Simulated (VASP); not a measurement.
Input:

```
CELL_PARAMETERS angstrom
      1.52084    -2.63417     0.00000
      1.52084     2.63417     0.00000
      0.00000     0.00000     4.99490
ATOMIC_POSITIONS crystal
  Zr 0.33333 0.66667 0.25000
  Zr 0.66667 0.33333 0.75000
```

The numbers are results of LDA (Ceperley-Alder, Perdew-Zunger), VASP's LDA PAW potentials (set 64) (plane waves; VASP 6.6.1), not measurements. Settings: 500 eV cut-off, 14×14×7 Γ-centred mesh, first-order Methfessel-Paxton smearing of 0.10 eV, potentials Zr_sv.

Energy and stress use the plane-wave basis of the starting cell.

Task: The ions, cell shape and volume at an external pressure of 20.0 GPa are relaxed. Predict the relaxed structure.

Result: 
```
CELL_PARAMETERS angstrom
      1.47274    -2.55086     0.00000
      1.47274     2.55086     0.00000
      0.00000     0.00000     4.96224
ATOMIC_POSITIONS crystal
  Zr 0.33333 0.66667 0.25000
  Zr 0.66667 0.33333 0.75000
```
Space group P6_3/mmc (194), at a tolerance of 0.03 Å.

Task: How do energy and volume change from the first to the last step?

Result: The energy (σ→0) changes by +128.5 meV/atom and the volume by -6.8 %, in 8 ionic steps.

| step | E(σ→0) (eV) | max force (eV/Å) | pressure (GPa) | volume (Å³) |
|---|---|---|---|---|
| 1 | -18.4770 | 0.000 | 10.07 | 40.02 |
| 2 | -17.4429 | 0.000 | 42.89 | 33.26 |
| 3 | -18.2460 | 0.000 | 19.69 | 37.50 |
| 4 | -18.2378 | 0.000 | 19.97 | 37.44 |
| 5 | -18.2315 | 0.000 | 20.19 | 37.39 |
| 6 | -18.2293 | 0.000 | 20.17 | 37.36 |
| 7 | -18.2267 | 0.000 | 20.14 | 37.33 |
| 8 | -18.2201 | 0.000 | 20.02 | 37.28 |

The compound is Zr in the hcp structure. This run relaxes it under an external pressure of 20 GPa, from a cell already compressed to about 10 GPa. At 20 GPa real zirconium takes the omega structure, so hcp is metastable here. Symmetry was kept, so distortions that lower it aren't found.
